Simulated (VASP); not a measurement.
OSZICAR of a VASP run on SrTe (rock salt):

File OSZICAR:
```
       N       E                     dE             d eps       ncg     rms          rms(c)
DAV:   1     0.755238034497E+02    0.75524E+02   -0.72449E+03   384   0.119E+03
DAV:   2    -0.302694334292E+01   -0.78551E+02   -0.73825E+02   460   0.206E+02
DAV:   3    -0.765413134534E+01   -0.46272E+01   -0.45829E+01   540   0.462E+01
DAV:   4    -0.781839335414E+01   -0.16426E+00   -0.16414E+00   592   0.831E+00
DAV:   5    -0.782147693906E+01   -0.30836E-02   -0.30835E-02   520   0.102E+00    0.149E+01
DAV:   6    -0.774427165250E+01    0.77205E-01   -0.18262E-01   468   0.272E+00    0.890E+00
DAV:   7    -0.776361473894E+01   -0.19343E-01   -0.22489E-01   508   0.348E+00    0.980E-01
DAV:   8    -0.776562019267E+01   -0.20055E-02   -0.24568E-02   456   0.863E-01    0.318E-01
DAV:   9    -0.776601580865E+01   -0.39562E-03   -0.93670E-04   516   0.270E-01    0.115E-01
DAV:  10    -0.776640397105E+01   -0.38816E-03   -0.36595E-04   448   0.136E-01    0.382E-02
DAV:  11    -0.776644829291E+01   -0.44322E-04   -0.56550E-05   492   0.505E-02    0.240E-02
DAV:  12    -0.776645149093E+01   -0.31980E-05   -0.75717E-06   472   0.179E-02    0.409E-03
DAV:  13    -0.776645163918E+01   -0.14825E-06   -0.23770E-07   324   0.352E-03
   1 F= -.77664516E+01 E0= -.77664516E+01  d E =-.776645E+01
       N       E                     dE             d eps       ncg     rms          rms(c)
DAV:   1    -0.811296577615E+01   -0.34651E+00   -0.80818E+00   432   0.214E+01    0.507E+00
DAV:   2    -0.789680186995E+01    0.21616E+00   -0.72047E-01   556   0.634E+00    0.243E+00
DAV:   3    -0.780366785532E+01    0.93134E-01   -0.13874E-01   680   0.235E+00    0.207E+00
DAV:   4    -0.779281360740E+01    0.10854E-01   -0.41629E-02   656   0.121E+00    0.114E+00
DAV:   5    -0.779448222548E+01   -0.16686E-02   -0.23408E-02   640   0.875E-01    0.146E-01
DAV:   6    -0.779452022647E+01   -0.38001E-04   -0.37644E-04   464   0.161E-01    0.646E-02
DAV:   7    -0.779452072035E+01   -0.49387E-06   -0.17744E-05   544   0.398E-02    0.176E-02
DAV:   8    -0.779452140109E+01   -0.68074E-06   -0.20688E-06   436   0.108E-02
   2 F= -.77945214E+01 E0= -.77945214E+01  d E =-.280698E-01
       N       E                     dE             d eps       ncg     rms          rms(c)
DAV:   1    -0.779848411764E+01   -0.39634E-02   -0.90216E-02   444   0.225E+00    0.410E-01
DAV:   2    -0.779589751542E+01    0.25866E-02   -0.72294E-03   504   0.683E-01    0.220E-01
DAV:   3    -0.779480096183E+01    0.10966E-02   -0.25159E-03   656   0.327E-01    0.140E-01
DAV:   4    -0.779483401413E+01   -0.33052E-04   -0.15557E-04   716   0.804E-02    0.773E-02
DAV:   5    -0.779487684863E+01   -0.42835E-04   -0.17567E-04   640   0.723E-02    0.995E-03
DAV:   6    -0.779487669994E+01    0.14869E-06   -0.31214E-06   444   0.135E-02
   3 F= -.77948767E+01 E0= -.77948767E+01  d E =-.284251E-01
```

Task: Which electronic solver shows in the log?

Result: It is blocked Davidson (ALGO = Normal, or the opening steps of other solvers). The INCAR had ALGO = Normal.

Task: Can the final energy be trusted as converged?

Result: Self-consistency was reached. It stopped with EDIFF = 1E-6, NELM = 100, NSW = 60 and EDIFFG = -0.01 after 3 ionic steps (revPBE GGA, plane waves, VASP's PBE PAW potentials (set 64)). Energy and stress use the plane-wave basis of the starting cell.

The compound is SrTe in the rock salt structure. This run relaxes it. Symmetry was kept, so distortions that lower it aren't found.
